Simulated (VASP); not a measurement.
**BaTiO3: NMR shieldings**

Wanted: the shieldings and field gradients at the nuclei of BaTiO3. The cell has space group Pm-3m. The start is a cell from a database of measured crystal structures.

Program: VASP 6.6.1. Level of theory: PBE, no spin polarisation; plane waves and PAW (Ba_sv, Ti_sv, O), in the first sound run; inputs show where later runs differ. Results are calculated unless marked as measured.

## (1) The structure

It takes space group Pm-3m (No. 221, cubic). Conventional cell: a = 4.006 Å, b = 4.006 Å, c = 4.006 Å, α = 90.00°, β = 90.00°, γ = 90.00°. Nearest to Ba lie 12 O at 2.83 Å. Ti has 6 O at 2.00 Å nearest. Nearest to O lie 2 Ti at 2.00 Å and 4 Ba at 2.83 Å. Farther neighbours and most contacts between anions are not listed.

As a file:

```xyz
5
Lattice="4.0060 0.0000 0.0000 0.0000 4.0060 0.0000 0.0000 0.0000 4.0060" Properties=species:S:1:pos:R:3 pbc="T T T"
Ba    2.0030    2.0030    2.0030
Ti    0.0000    0.0000    0.0000
O     0.0000    0.0000    2.0030
O     0.0000    2.0030    0.0000
O     2.0030    0.0000    0.0000
```

## (2) Ground state

A ground-state run shows first whether the cell has a gap, which the next steps need; its size sets how fine their mesh has to be.

The input, INCAR:

```
SYSTEM = BaTiO3
PREC = Accurate
ENCUT = 520
EDIFF = 1E-07
NELM = 100
ISMEAR = 0
SIGMA = 0.01
LREAL = .FALSE.
ALGO = Normal
GGA = PE
NBANDS = 26
LORBIT = 11
LWAVE = .FALSE.
LCHARG = .FALSE.
KPAR = 2
```

The input, POSCAR:

```
BaTiO3
1.0
    4.0060000000      0.0000000000      0.0000000000
    0.0000000000      4.0060000000      0.0000000000
    0.0000000000      0.0000000000      4.0060000000
Ba Ti O
1 1 3
Direct
    0.5000000000      0.5000000000      0.5000000000
    0.0000000000      0.0000000000      0.0000000000
    0.0000000000      0.0000000000      0.5000000000
    0.0000000000      0.5000000000      0.0000000000
    0.5000000000      0.0000000000      0.0000000000
```

The input, KPOINTS:

```
Automatic mesh
0
Gamma
5 5 5
0 0 0
```

The projector-augmented-wave data sets are Ba_sv, Ti_sv and O (PBE family, release 64).

The run is started by

```bash
> mpirun -np 2 vasp_std
```

Log:

```text
[banner, memory and clock lines left out]
running    2 mpi-ranks, on    1 nodes
 distrk:  each k-point on    1 cores,    2 groups
 distr:  one band on    1 cores,    1 groups

 POSCAR found type information on POSCAR BaTiO
 POSCAR found :  3 types and       5 ions
 LDA part: xc-table for (Slater+PW92), standard interpolation
 POSCAR, INCAR and KPOINTS ok, starting setup
 FFT: planning ... GRIDC
 FFT: planning ... GRID_SOFT
 FFT: planning ... GRID
 WAVECAR not read
 entering main loop
       N       E                     dE             d eps       ncg     rms          rms(c)
DAV:   1     0.444268673625E+03    0.44427E+03   -0.20699E+04   520   0.163E+03
DAV:   2    -0.865031870737E+01   -0.45292E+03   -0.43924E+03   626   0.443E+02
DAV:   3    -0.489487089751E+02   -0.40298E+02   -0.40051E+02   608   0.140E+02
DAV:   4    -0.509585839336E+02   -0.20099E+01   -0.20072E+01   800   0.286E+01
DAV:   5    -0.509942458474E+02   -0.35662E-01   -0.35653E-01   694   0.346E+00    0.228E+01
DAV:   6    -0.402084724009E+02    0.10786E+02   -0.66576E+01   794   0.708E+01    0.997E+00
DAV:   7    -0.401182152567E+02    0.90257E-01   -0.10162E+01   646   0.232E+01    0.643E+00
DAV:   8    -0.399490484660E+02    0.16917E+00   -0.94011E-01   614   0.868E+00    0.282E+00
DAV:   9    -0.399858048354E+02   -0.36756E-01   -0.26424E-01   734   0.380E+00    0.135E+00
DAV:  10    -0.399681779089E+02    0.17627E-01   -0.85806E-02   630   0.314E+00    0.451E-01
DAV:  11    -0.399670190254E+02    0.11589E-02   -0.70937E-03   764   0.613E-01    0.686E-02
DAV:  12    -0.399671799955E+02   -0.16097E-03   -0.96076E-04   716   0.212E-01    0.110E-01
DAV:  13    -0.399670118579E+02    0.16814E-03   -0.68327E-04   646   0.266E-01    0.212E-02
DAV:  14    -0.399670141139E+02   -0.22559E-05   -0.31571E-05   656   0.540E-02    0.748E-03
DAV:  15    -0.399670136127E+02    0.50110E-06   -0.51237E-06   710   0.231E-02    0.124E-03
DAV:  16    -0.399670135303E+02    0.82450E-07   -0.20577E-07   480   0.394E-03
   1 F= -.39967014E+02 E0= -.39967014E+02  d E =-.321118E-51
```

Elapsed: 19 s, on 2 MPI ranks of AMD EPYC 7R43, shared host; peak memory 0.27 GiB; 36 s of CPU time.

Lines that name or quote the potential files are left out of all logs, and their timing lines are given in words.

Parts of OUTCAR (step 2):

```text
ion  position               nearest neighbor table
   1  0.500  0.500  0.500-   3 2.83   4 2.83   5 2.83   4 2.83   5 2.83   3 2.83   5 2.83   5 2.83
                             3 2.83   4 2.83   4 2.83   3 2.83   2 3.47   2 3.47   2 3.47   2 3.47
   2  0.000  0.000  0.000-   3 2.00   4 2.00   5 2.00   3 2.00   4 2.00   5 2.00   1 3.47   1 3.47
                             1 3.47   1 3.47   1 3.47   1 3.47   1 3.47   1 3.47
   3  0.000  0.000  0.500-   2 2.00   2 2.00   1 2.83   1 2.83   1 2.83   1 2.83
   4  0.000  0.500  0.000-   2 2.00   2 2.00   1 2.83   1 2.83   1 2.83   1 2.83
   5  0.500  0.000  0.000-   2 2.00   2 2.00   1 2.83   1 2.83   1 2.83   1 2.83

  LATTYP: Found a simple cubic cell.
 ALAT       =     4.0060000000

 Subroutine GETGRP returns: Found 48 space group operations
 (whereof 48 operations were pure point group operations)

The static configuration has the point symmetry O_h .

 Found     10 irreducible k-points:

   k-points           NKPTS =     10   k-points in BZ     NKDIM =     10   number of bands    NBANDS=     26

   dimension x,y,z NGX =    30 NGY =   30 NGZ =   30
   dimension x,y,z NGXF=    60 NGYF=   60 NGZF=   60

   ENCUT  =  520.0 eV  38.22 Ry    6.18 a.u.   7.45  7.45  7.45*2*pi/ulx,y,z

   NELECT =      40.0000    total number of electrons

 k-points in reciprocal lattice and weights: Automatic mesh
   0.00000000  0.00000000  0.00000000       0.008
   0.20000000  0.00000000  0.00000000       0.048
   0.40000000  0.00000000  0.00000000       0.048
   0.20000000  0.20000000  0.00000000       0.096
   0.40000000  0.20000000  0.00000000       0.192
   0.40000000  0.40000000  0.00000000       0.096
   0.20000000  0.20000000  0.20000000       0.064
   0.40000000  0.20000000  0.20000000       0.192
   0.40000000  0.40000000  0.20000000       0.192
   0.40000000  0.40000000  0.40000000       0.064

 average (electrostatic) potential at core
       1 -32.8581       2 -77.0204       3 -69.6801       4 -69.6801       5 -69.6801

 E-fermi :   3.8056

 k-point     1 :       0.0000    0.0000    0.0000
  band No.  band energies     occupation
    ...
     16       2.7284      2.00000
     17       2.7284      2.00000
     18       3.6658      2.00000
     19       3.6658      2.00000
     20       3.6658      2.00000
     21       5.5483      0.00000
     22       5.5483      0.00000
     23       5.5483      0.00000
     24       7.6975      0.00000
     25       7.6975      0.00000
    ...

 k-point     2 :       0.2000    0.0000    0.0000
  band No.  band energies     occupation
    ...
     16       2.3525      2.00000
     17       2.4071      2.00000
     18       2.8488      2.00000
     19       3.4246      2.00000
     20       3.4246      2.00000
     21       5.6010      0.00000
     22       6.2426      0.00000
     23       6.2426      0.00000
     24       7.7002      0.00000
     25       8.5986      0.00000
    ...

 k-point     3 :       0.4000    0.0000    0.0000
  band No.  band energies     occupation
    ...
     16       1.9845      2.00000
     17       2.0226      2.00000
     18       2.0226      2.00000
     19       3.1411      2.00000
     20       3.1411      2.00000
     21       5.6899      0.00000
     22       7.1396      0.00000
     23       7.1396      0.00000
     24       7.7039      0.00000
     25       9.5754      0.00000
    ...

  Total        1.3742052      1.3742052      1.3742052      0.0000000      0.0000000      0.0000000
  in kB       34.2475369     34.2475369     34.2475369      0.0000000      0.0000000      0.0000000
  external PRESSURE =      34.2475369 kB  Pullay stress =       0.0000000 kB

  energy-cutoff  :      520.00
  volume of cell :       64.29
      direct lattice vectors                 reciprocal lattice vectors
     4.006000000  0.000000000  0.000000000     0.249625562  0.000000000  0.000000000
     0.000000000  4.006000000  0.000000000     0.000000000  0.249625562  0.000000000
     0.000000000  0.000000000  4.006000000     0.000000000  0.000000000  0.249625562

 POSITION                                       TOTAL-FORCE (eV/Angst)
 -----------------------------------------------------------------------------------
      2.00300      2.00300      2.00300         0.000000      0.000000      0.000000
      0.00000      0.00000      0.00000         0.000000      0.000000      0.000000
      0.00000      0.00000      2.00300         0.000000      0.000000      0.000000
      0.00000      2.00300      0.00000         0.000000      0.000000      0.000000
      2.00300      0.00000      0.00000         0.000000      0.000000      0.000000
 -----------------------------------------------------------------------------------
    total drift:                               -0.000000     -0.000000      0.000000

  FREE ENERGIE OF THE ION-ELECTRON SYSTEM (eV)
  ---------------------------------------------------
  free  energy   TOTEN  =       -39.9670135303 eV

  energy  without entropy=      -39.9670135303  energy(sigma->0) =      -39.96701353

 total charge
# of ion       s       p       d       tot
------------------------------------------
    1        2.008   5.652   0.329   7.989
    2        2.209   6.268   1.694  10.170
    3        1.564   3.467   0.000   5.031
    4        1.564   3.467   0.000   5.031
    5        1.564   3.467   0.000   5.031
--------------------------------------------------
tot          8.908  22.320   2.023  33.251

[... 3 further parts left out ...]
```

The gap is read on the k-mesh alone, so it is an upper bound where the band edges lie off the mesh. LASPH is off, so gradient terms of the non-spherical density inside the spheres are left out; for open d or f shells this can shift gaps and moments. Harder data sets than Ba_sv exist (the GW ones), and pressures, volumes and forces can shift noticeably with them.

A gap read on the k-mesh alone can miss the band edges.

Numbers from this step:

| Quantity | Value |
| --- | --- |
| free energy (TOTEN) | -39.97 eV |
| Fermi energy | 3.806 eV |
| pressure | 3.425 GPa |
| gap on the k-mesh | 1.848 eV |
| least direct gap on the k-mesh | 1.883 eV |

The cell has a gap of 1.85 eV on this mesh and a pressure of +3.4 GPa, which holds the misfit of the given cell and coordinates with this functional, and any error of cutoff, mesh and data sets. Spin-orbit coupling is left out, which can shift or reorder these edges.

(Continued in part 2 of 5.)

[Lines on the potential files, build, host, timing and source positions are cut from VASP's logs without a mark.]

[Logs are printed without paths, hosts, clocks, repeated set-up lines and the standing remarks that a program may print on its own settings, such as how far it seeks lower states.]

[Hosts, paths, dates, database ids (printed as entryN), source tags and the programs' standing remarks are cut or masked in the printed files.]
